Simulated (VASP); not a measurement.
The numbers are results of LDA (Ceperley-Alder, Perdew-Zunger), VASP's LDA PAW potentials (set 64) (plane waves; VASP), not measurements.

VASP input:

### INCAR
```
SYSTEM = CaZn5
PREC = Accurate; ENCUT = 300; LREAL = F
LASPH = T
EDIFF = 1E-6; NELM = 100; ALGO = Normal
LMAXMIX = 4
ISMEAR = 0; SIGMA = 0.1
ISIF = 2
LWAVE = F; LCHARG = F
```

KPOINTS_OPT:
```
k-points along high-symmetry lines
6
Line-mode
Reciprocal
  0.000000   0.000000   0.000000 ! GAMMA
  0.500000   0.000000   0.000000 ! M

  0.500000   0.000000   0.000000 ! M
  0.333333   0.333333   0.000000 ! K

  0.333333   0.333333   0.000000 ! K
  0.000000   0.000000   0.000000 ! GAMMA

  0.000000   0.000000   0.000000 ! GAMMA
  0.000000   0.000000   0.500000 ! A

  0.000000   0.000000   0.500000 ! A
  0.500000   0.000000   0.500000 ! L

  0.500000   0.000000   0.500000 ! L
  0.333333   0.333333   0.500000 ! H

  0.333333   0.333333   0.500000 ! H
  0.000000   0.000000   0.500000 ! A

  0.500000   0.000000   0.500000 ! L
  0.500000   0.000000   0.000000 ! M

  0.333333   0.333333   0.500000 ! H
  0.333333   0.333333   0.000000 ! K
```

**KPOINTS**
```
K-points
0
gamma
 5 5 6
0 0 0
```

**POSCAR**
```
CaZn5
1
    5.2263530000     0.0000000000     0.0000000000
   -2.6131770000     4.5261550000     0.0000000000
    0.0000000000     0.0000000000     4.1306940000
Ca Zn
1 5
Direct
  0.0000000000   0.0000000000   0.0000000000
  0.5000000000   0.0000000000   0.5000000000
  0.5000000000   0.5000000000   0.5000000000
  0.0000000000   0.5000000000   0.5000000000
  0.3333330000   0.6666670000   0.0000000000
  0.6666670000   0.3333330000   0.0000000000
```

POTCAR, in this order: Ca_sv Zn (LDA.64 set). Program: vasp_std.

At this cut-off the stress carries a Pulay error, which pulls relaxed volumes low.

Task: Predict the energy per atom (σ→0), pressure, band gap (over mesh and band path).

Result: 
```
Quantity                                                               Value
----------------------------------  ----------------------------------------
energy per atom (σ→0)                                         -2.178 eV/atom
band gap (over mesh and band path)  none (metal, semimetal or under 0.01 eV)
pressure                                                           -1.29 GPa
```

### OSZICAR
```
...
DAV:  10    -0.130807123505E+02   -0.15826E-03   -0.46342E-03  2028   0.495E-01    0.544E-02
DAV:  11    -0.130806983777E+02    0.13973E-04   -0.26269E-04  2544   0.428E-01    0.181E-02
DAV:  12    -0.130807011549E+02   -0.27772E-05   -0.78440E-05  2092   0.791E-02    0.495E-03
DAV:  13    -0.130807006253E+02    0.52954E-06   -0.24299E-06  1656   0.317E-02
   1 F= -.13080701E+02 E0= -.13068959E+02  d E =-.234835E-01
       N       E                     dE             ncg
       N       E                     dE             ncg
       N       E                     dE             ncg
```

The structure comes from a computed database's CaZn5 entry (P6/mmm), with its cell rescaled, so the pressure isn't that of the entry's own volume; how it stands against other phases isn't given here. The cell was not relaxed at this level.
